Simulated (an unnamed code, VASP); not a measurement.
# ZrTeSe in two plane-wave programs, part 2 of 2

Wanted: the spread between two codes on one cell, functional and k mesh. The cell is taken from a series of runs on this material, whose earlier steps may have relaxed, scaled, displaced or heated it; both programs get it as it stands.

VASP 6.6.1 and the unnamed code.

So far: The starting structure; VASP: zone-centre phonons, PBE, pair 1.

## 3. The unnamed code: zone-centre phonons, PBE, pair 1

Level of this step: the unnamed code beside VASP: Kohn-Sham DFT, plane waves, PBE (unnamed code).

The unnamed code runs on its PAW soft_1 files.

The same cell, functional and mesh now go to the unnamed code, which takes its cutoff from its data sets.

The input, input.yaml:

```yaml
crystal:
  lattice:
    - [4.0445419623, 0.0, 0.0]
    - [-2.0222709812, 3.502676086, 0.0]
    - [0.0, 0.0, 30.0]
  atoms:
    - { symbol: Zr, position: [0.0, 0.0, 0.3369330758] }
    - { symbol: Se, position: [0.3333333333, 0.6666666667, 0.3834386275] }
    - { symbol: Te, position: [0.6666666667, 0.3333333333, 0.2762949634] }
  periodic: [true, true, false]
kpoints:
  mp_grid: { grid: [12, 12, 1] }
hamiltonian:
  xc: pbe
  pseudopotentials: { kind: paw, paw: { folder: soft_1 } }
scf:
  occupations: { method: fixed }
output:
  eigenvalues: true
phonons:
  method: dfpt
```

On the command line:

```sh
> dft run input.yaml --threads 4 --pin off --max-ram 16384MiB --backend cpu --events-out ev --progress --plain --runs-dir out
```

Numbers of over 12 decimals in the logs are rounded to 6 here.

The program printed:

```text
Engine: dft, aarch64-unknown-linux-gnu
Pseudopotentials: kind: paw
Pseudopotential: Zr, paw, valence charge 12, recommended cutoff 420 eV (normal), soft_1/Zr.paw
Pseudopotential: Se, paw, valence charge 16, recommended cutoff 420 eV (normal), soft_1/Se.paw
Pseudopotential: Te, paw, valence charge 16, recommended cutoff 420 eV (normal), soft_1/Te.paw
Functional definition: PBE
  parameter kappa = 0.804
  parameter beta = 0.066725
  exchange = pbe_x(kappa = kappa, mu = beta*pi^2/3)
  correlation = pbe_c(beta = beta)
Crystal: 3 atoms, lattice volume = 425.002 Å³
Basis set: ecut = 420 eV, 8345 PW (Γ), exchange–correlation on 60×60×432 points (8 copies of the dense FFT grid, shifted against one another)
Bands: 27, of which v1, the nominal top of the filled ones, is band 22 counted from 1 (21 counted from 0)
Symmetry: 6 space group operations
k-points: 43 of 144 (irreducible under 2 space group operations, time reversal used)
Non-local potential: Zr, projectors of the file, l = 0: 3, l = 1: 2, l = 2: 2, l = 3: 1
Non-local potential: Se, projectors of the file, l = 0: 2, l = 1: 2, l = 2: 3, l = 3: 1
Non-local potential: Te, projectors of the file, l = 0: 2, l = 1: 2, l = 2: 2, l = 3: 1
PAW form: soft (Blöchl's): semilocal exchange-correlation on the pseudo side does not see the compensation charge
PAW one-centre angular grid: Zr, 590 points (default); XC on 64 Gauss nodes
PAW one-centre angular grid: Se, 590 points (default); XC on 64 Gauss nodes
PAW one-centre angular grid: Te, 590 points (default); XC on 64 Gauss nodes
Initial density: superposition of atomic densities (neutral atoms: chi_scale 0, normalization atom)
Initial wavefunctions: pseudopotential atomic-orbital guess
Functional: x = pbe(κ = 0.804, μ = 0.219515), c = pbe(β = 0.066725)
SCF iter   1: F=—  HF=-16636.693429 eV  |F-HF|=—  |Δ(HF+E_count)|=         —  Δρ=1.53e-2  dr2=1.61e0  ethr=3.10e-3  ⟨swp⟩=7.3  Hψ=5140  notcnv=0  defer=118
preconditioner: auto → Resta (q_TF=auto, 1.870 Å⁻¹)  ε∞=1.9  [insulator: Δε(μ)=0.727 eV  Ē_g=7.500 eV  n_scr=46 (ndim 8)  ℏωp=7.2 eV  f_vac=0.756  ε∞_Penn≈1.9  vacuum switching on, ρ_ref=4.1e-3 e/Å³]
SCF iter   2: F=—  HF=-16636.345837 eV  |F-HF|=—  |Δ(HF+E_count)|=   3.48e-1  Δρ=7.22e-3  dr2=4.17e-1  ethr=3.10e-3  ⟨swp⟩=4.0  Hψ=2464  notcnv=0  defer=125
SCF iter   3: F=—  HF=-16636.311096 eV  |F-HF|=—  |Δ(HF+E_count)|=   3.47e-2  Δρ=4.61e-3  dr2=1.58e-1  ethr=9.49e-4  ⟨swp⟩=3.8  Hψ=1837  notcnv=0  defer=129
SCF iter   4: F=—  HF=-16636.296609 eV  |F-HF|=—  |Δ(HF+E_count)|=   1.45e-2  Δρ=1.72e-3  dr2=3.43e-2  ethr=3.59e-4  ⟨swp⟩=3.5  Hψ=1791  notcnv=0  defer=129
SCF iter   5: F=—  HF=-16636.299430 eV  |F-HF|=—  |Δ(HF+E_count)|=   2.82e-3  Δρ=1.07e-3  dr2=4.22e-2  ethr=7.80e-5  ⟨swp⟩=3.9  Hψ=1901  notcnv=0  defer=129
SCF iter   6: F=—  HF=-16636.296645 eV  |F-HF|=—  |Δ(HF+E_count)|=   2.79e-3  Δρ=5.40e-4  dr2=9.69e-3  ethr=7.80e-5  ⟨swp⟩=2.0  Hψ=1484  notcnv=0  defer=128
SCF iter   7: F=—  HF=-16636.296024 eV  |F-HF|=—  |Δ(HF+E_count)|=   6.21e-4  Δρ=1.23e-4  dr2=2.66e-4  ethr=2.20e-5  ⟨swp⟩=2.9  Hψ=1497  notcnv=0  defer=129
SCF iter   8: F=—  HF=-16636.296054 eV  |F-HF|=—  |Δ(HF+E_count)|=   3.03e-5  Δρ=3.50e-5  dr2=1.91e-5  ethr=6.05e-7  ⟨swp⟩=3.0  Hψ=1921  notcnv=0  defer=129
SCF iter   9: F=—  HF=-16636.296056 eV  |F-HF|=—  |Δ(HF+E_count)|=   2.04e-6  Δρ=1.07e-5  dr2=4.73e-7  ethr=4.33e-8  ⟨swp⟩=3.1  Hψ=1775  notcnv=0  defer=120
SCF iter  10: F=—  HF=-16636.296128 eV  |F-HF|=—  |Δ(HF+E_count)|=   7.15e-5  Δρ=1.06e-6  dr2=1.03e-8  ethr=1.08e-9  ⟨swp⟩=3.0  Hψ=2360  notcnv=0  defer=119
SCF iter  11: F=—  HF=-16636.296128 eV  |F-HF|=—  |Δ(HF+E_count)|=   2.03e-9  Δρ=4.43e-7  dr2=2.07e-9  ethr=2.34e-11  ⟨swp⟩=3.4  Hψ=2213  notcnv=0  defer=119
SCF iter  12: F=—  HF=-16636.296128 eV  |F-HF|=—  |Δ(HF+E_count)|=  4.15e-10  Δρ=1.82e-7  dr2=2.99e-10  ethr=4.71e-12  ⟨swp⟩=3.0  Hψ=2011  notcnv=0  defer=118
SCF iter  13: F=-16636.296128 eV  HF=-16636.296128 eV  |F-HF|=2.18e-11  |Δ(HF+E_count)|=  1.75e-10  Δρ=7.58e-8  dr2=6.88e-11  ethr=1.00e-12  ⟨swp⟩=23.4  Hψ=9842  notcnv=0
SCF 1 converged in 13 iterations: F = -16636.296128 eV  dr2 = 6.88e-11
  greatest PAW one-centre occupation: 1.000 electrons in one spin orbital (limit 2), on the Se atom at site 1 (counted from 0), in its partial waves of l = 2
DFPT response loops at Γ: preconditioner auto → none (the input reference at scf.mixing.eps_inf says where Resta's filter doesn't serve); β = 0.50; Broyden in place of MSR1
SCF converged after 13 iterations
Free energy (F): -16636.296128 eV
Harris-Foulkes:  -16636.296128 eV  (|F-HF|=2.18e-11)
Internal energy: -16636.296128 eV  (E = F + TS)
E sigma→0 (E₀):  -16636.296128 eV
Fermi energy:    -5.073352 eV
--- Per-component energies (eV) ---
  E_band       = -1402.065294
  E_kinetic    = 595.393269
  E_local      = -77098.114565  (includes V_loc(G=0)·N_el)
  E_nonlocal   = -214.723963
  E_hartree    = 38184.515384
  E_xc         = -361.142067
  E_vxc        = -373.499636  (∫ρ·V_xc dr)
  E_paw        = -9765.957962  (= ΣΔE_a)
  E_vpaw       = -680.150215  (= ΣTr[D̂ρ^β])
  E_aug_tail   = -0.000305  (compensation charges beyond the density's cutoff)
  E_ewald      = 32023.734082
  E_smearing   = -0.000000  (= −TS)
  E_closure    = 0.000000  (closes the sum)
  Σ components = -16636.296128   (vs F -16636.296128, Δ=0.00e0)
--- Band table (eV; the first three rows and the last of 43) ---
  k-point 0: bands = [... 18 lower, -8.0465, -6.3182, -5.0734, -5.0734, -4.5087, -4.5087, -3.7511, -1.4018, ... 1 higher]
  k-point 1: bands = [... 18 lower, -8.0213, -6.1962, -5.6635, -5.3730, -4.3914, -4.1947, -3.5730, -1.7199, ... 1 higher]
  k-point 2: bands = [... 18 lower, -7.9594, -6.6496, -5.9571, -5.7688, -4.4428, -3.7793, -3.3332, -2.1517, ... 1 higher]
  k-point 42: bands = [... 18 lower, -8.1003, -7.5155, -7.2101, -6.6187, -4.0655, -3.5044, -3.2639, -2.0646, ... 1 higher]
--- Phonons (Γ-DFPT): 6 representative perturbations + reference, on 43 of 144 k-points (Σ response iterations 25) ---
  k mesh reduced under 2 symmetry operations, with k and −k counted as one. Each operation leaves every solved perturbation unchanged. A smaller set is not used because it would not reduce the number of displacements times k-points to solve
  ASR residual: 9.945e-5 → 0.000e0 eV/Å²; symmetrization residual: 1.720e-5 eV/Å²
  ASR residual per site (eV/Å²): 7.83e-5 2.55e-5 9.94e-5
  Γ frequencies (cm⁻¹): 0.00 0.00 0.00 84.13 84.13 132.34 132.34 147.14 215.38
  non-analytic LO–TO correction: not included (Born effective charges unavailable; polar crystals: no LO–TO splitting at Γ)
```

Wall time 94 s (4 threads of Arm Neoverse V2, shared host); peak memory 2 GiB.

Reading the cycles: dr2 is the Hartree energy of the density residual (eV), the measure of convergence; HF is the Harris–Foulkes estimate of the energy, which meets the free energy F at convergence.

## 4. Side by side

Known differences besides the potentials themselves: fixed occupations in the unnamed code, narrow Gaussian smearing in VASP; the unnamed code cuts the interaction across the vacuum, VASP repeats the sheet without a dipole correction; the data sets hold 44 valence electrons in the unnamed code (on its PAW soft_1 files) and 24 in VASP; the cutoff is 420 eV in the unnamed code and 500 eV in VASP. Total energies have different zeros and are not compared.

Compared:

```csv
quantity,unnamed code,VASP,difference
optical mode 1 to 2 (cm⁻¹),84.1,85.8,-1.90 %
optical mode 3 to 4 (cm⁻¹),132.3,133.4,-0.80 %
optical mode 5 (cm⁻¹),147.1,147.3,-0.09 %
optical mode 6 (cm⁻¹),215.4,215.3,+0.06 %
```

Modes are paired by rising frequency, not by their patterns, so a pair may set unlike modes beside each other; they are those without the splitting of longitudinal modes. Where the cell holds vacuum, a pressure given here is an average over it and none of the material.

## 5. VASP: zone-centre phonons, PBE, pair 2

Second derivatives magnify differences that forces hide, and they need a tight electronic threshold.

The input, INCAR:

```
SYSTEM = ZrTeSe
PREC = Accurate
ENCUT = 500
EDIFF = 1E-08
NELM = 120
ISMEAR = 0
SIGMA = 0.01
LREAL = .FALSE.
ALGO = Normal
GGA = PE
NBANDS = 18
LASPH = .TRUE.
LORBIT = 11
LWAVE = .FALSE.
LCHARG = .FALSE.
ISIF = 2
IBRION = 8
GGA_COMPAT = .FALSE.
EFERMI = MIDGAP
NELMDL = -8
KPAR = 2
```

The input, POSCAR:

```
ZrTeSe
1.0
    4.0834317889      0.0000000000      0.0000000000
   -2.0417158945      3.5363556638      0.0000000000
    0.0000000000      0.0000000000     30.0000000000
Zr Se Te
1 1 1
Direct
    0.0000000000      0.0000000000      0.3369961914
    0.3333333333      0.6666666667      0.3827874086
    0.6666666667      0.3333333333      0.2768830667
```

The input, KPOINTS:

```
Automatic mesh
0
Gamma
12 12 1
0 0 0
```

Potentials, in the order of the species: Zr_sv, Se and Te (PBE family, release 64).

On the command line:

```sh
> mpirun -np 2 vasp_std
```

The program printed:

```text
[... set-up lines as in an earlier step ...]
 entering main loop
       N       E                     dE             d eps       ncg     rms          rms(c)
DAV:   1     0.175976991241E+03    0.17598E+03   -0.89714E+03   844   0.901E+02
DAV:   2     0.213428804120E+01   -0.17384E+03   -0.16999E+03   932   0.204E+02
DAV:   3    -0.185151871382E+02   -0.20649E+02   -0.20573E+02  1176   0.681E+01
DAV:   4    -0.200878816219E+02   -0.15727E+01   -0.15698E+01  1094   0.137E+01
[...]
DAV:  28    -0.184165554458E+02   -0.35092E-07    0.11556E-09   656   0.405E-05    0.202E-05
DAV:  29    -0.184165554743E+02   -0.28525E-07    0.11460E-09   606   0.332E-05    0.103E-05
DAV:  30    -0.184165554816E+02   -0.72600E-08    0.12361E-09   548   0.167E-05
   1 F= -.18416555E+02 E0= -.18416555E+02  d E =-.128143-173
 Linear response reoptimize wavefunctions to high precision
DAV:   1    -0.184165554833E+02   -0.17458E-08    0.12529E-09   626   0.812E-06
DAV:   2    -0.184165554833E+02    0.41837E-10    0.12682E-09   472   0.271E-06
[...]
RMM:  14    -0.451286804357E-01   -0.37393E-07    0.13361E-07  6942   0.852E-05    0.120E-05
RMM:  15    -0.451287200564E-01   -0.39621E-07   -0.84880E-08  6686   0.558E-05    0.481E-06
RMM:  16    -0.451287131977E-01    0.68587E-08    0.56433E-08  6982   0.365E-05    0.356E-06
 first order change of Fermi-energy  -0.30862E+00
 force on displaced ion       3 direction 1 :  -2.352  -0.000  -0.001
 Linear response progress:
  Degree of freedom:   6/  6
       N       E                     dE             d eps       ncg     rms          rms(c)
RMM:   1    -0.781936613180E-01   -0.78194E-01    0.39386E-03  1709   0.815E-01
RMM:   2    -0.743902301055E-01    0.38034E-02   -0.61710E-03  1394   0.291E-01    0.123E-01
RMM:   3    -0.743514273197E-01    0.38803E-04   -0.52109E-04  1350   0.103E-01    0.787E-02
RMM:   4    -0.743812330649E-01   -0.29806E-04   -0.14218E-04  1499   0.447E-02    0.525E-02
[...]
RMM:  16    -0.744232532177E-01   -0.33425E-07   -0.24589E-07  1619   0.850E-05    0.192E-05
RMM:  17    -0.744232660494E-01   -0.12832E-07   -0.11176E-07  1666   0.466E-05    0.416E-06
RMM:  18    -0.744232713590E-01   -0.53096E-08    0.77922E-09  1551   0.337E-05    0.639E-06
 first order change of Fermi-energy  -0.77259E+00
 force on displaced ion       3 direction 3 :  -0.000   0.000  -6.901
 Linear response finished
```

OUTCAR, selected parts (step 5):

```text
  Total       -2.2992631     -2.2992631      0.0138617      0.0000000      0.0000000     -0.0000000
  in kB       -8.5034813     -8.5034813      0.0512654      0.0000000      0.0000000     -0.0000000
  external PRESSURE =      -5.6518991 kB  Pullay stress =       0.0000000 kB

 POSITION                                       TOTAL-FORCE (eV/Angst)
 -----------------------------------------------------------------------------------
      0.00000      0.00000     10.10989         0.000000      0.000000      0.007544
     -0.00000      2.35757     11.48362        -0.000000      0.000000      0.003171
      2.04172      1.17879      8.30649        -0.000000      0.000000     -0.010715
 -----------------------------------------------------------------------------------
    total drift:                                0.000000      0.000000      0.000026

[... 1 part as in an earlier step ...]

[... 1 further part left out ...]
```

## 6. The unnamed code: zone-centre phonons, PBE, pair 2

The same cell, functional and mesh now go to the unnamed code, which takes its cutoff from its data sets.

The cell is taken from a series of runs on this material, whose earlier steps may have relaxed, scaled, displaced or heated it; both programs get it as it stands.

input.yaml, the sections that differ from step 3:

```yaml
crystal:
  lattice:
    - [4.0834317889, 0.0, 0.0]
    - [-2.0417158945, 3.5363556638, 0.0]
    - [0.0, 0.0, 30.0]
  atoms:
    - { symbol: Zr, position: [0.0, 0.0, 0.3369961914] }
    - { symbol: Se, position: [0.3333333333, 0.6666666667, 0.3827874086] }
    - { symbol: Te, position: [0.6666666667, 0.3333333333, 0.2768830667] }
  periodic: [true, true, false]
# kpoints, hamiltonian, scf, output, phonons: as in step 3
```

On the command line:

```sh
> dft run input.yaml --threads 4 --pin off --max-ram 16384MiB --backend cpu --events-out ev --progress --plain --runs-dir out
```

The program printed:

```text
[...]
Crystal: 3 atoms, lattice volume = 433.214 Å³
Basis set: ecut = 420 eV, 8393 PW (Γ), exchange–correlation on 60×60×432 points (8 copies of the dense FFT grid, shifted against one another)
Bands: 27, of which v1, the nominal top of the filled ones, is band 22 counted from 1 (21 counted from 0)
Symmetry: 6 space group operations
k-points: 43 of 144 (irreducible under 2 space group operations, time reversal used)
[...]
k-point 2: bands = [... 18 lower, -8.0207, -6.6711, -5.9332, -5.8281, -4.4757, -3.8508, -3.3569, -2.2051, ... 1 higher]
  k-point 42: bands = [... 18 lower, -8.1180, -7.4948, -7.1937, -6.5973, -4.1151, -3.5723, -3.3484, -2.1265, ... 1 higher]
[...]
ASR residual: 9.681e-5 → 0.000e0 eV/Å²; symmetrization residual: 3.841e-5 eV/Å²
  ASR residual per site (eV/Å²): 1.85e-5 9.68e-5 2.31e-5
  Γ frequencies (cm⁻¹): 0.00 0.00 0.00 83.82 83.82 130.15 130.15 144.67 210.14
[...]
[key lines of the parts left out:]
SCF converged after 13 iterations
Free energy (F): -16636.256169 eV
Fermi energy:    -5.154365 eV
```

Wall time 1.8 min (4 threads of Arm Neoverse V2, shared host); peak memory 2.1 GiB.

## 7. Differences

What differs besides the data sets and the points named for the pairs above, as far as they apply: the data sets hold 44 valence electrons in the unnamed code (on its PAW soft_1 files) and 24 in VASP. Total energies have different zeros and are not compared.

The two programs side by side:

```csv
quantity,unnamed code,VASP,difference
optical mode 1 to 2 (cm⁻¹),83.8,84.1,-0.32 %
optical mode 3 to 4 (cm⁻¹),130.2,130.7,-0.41 %
optical mode 5 (cm⁻¹),144.7,144.8,-0.09 %
optical mode 6 (cm⁻¹),210.1,210.0,+0.08 %
```

Modes are paired by rising frequency, not by their patterns, so a pair may set unlike modes beside each other; they are those without the splitting of longitudinal modes. Where the cell holds vacuum, a pressure given here is an average over it and none of the material.

## 8. What came out

- r.m.s. difference of the optical zone-centre modes, each program's sorted by frequency (zone-centre phonons, PBE, pair 1): 1.1 cm⁻¹
- difference in optical mode 1 to 2 (zone-centre phonons, PBE, pair 1): -1.9 %
- r.m.s. difference of the optical zone-centre modes, each program's sorted by frequency (zone-centre phonons, PBE, pair 2): 0.36 cm⁻¹

The r.m.s. difference of the optical zone-centre modes, each program's sorted by frequency is 1.1 cm⁻¹ (zone-centre phonons, PBE, pair 1). The data sets hold unlike numbers of valence electrons (44 in the unnamed code and 24 in VASP), so part of the differences may come from the potentials. Among the rows given in per cent, the largest difference of the zone-centre phonons, PBE, pair 1 pair is in optical mode 1 to 2, -1.9 %. How closely two codes agree says nothing of how well the functional describes the real material.

[Lines on the potential files, build, host, timing and source positions are cut from VASP's logs without a mark.]

[Logs are printed without paths, hosts, clocks, repeated set-up lines and the standing remarks that a program may print on its own settings, such as how far it seeks lower states.]

[Hosts, paths, dates, database ids (printed as entryN), source tags and the programs' standing remarks are cut or masked in the printed files.]

[VASP runs that did not converge can be left out without a line of their own.]
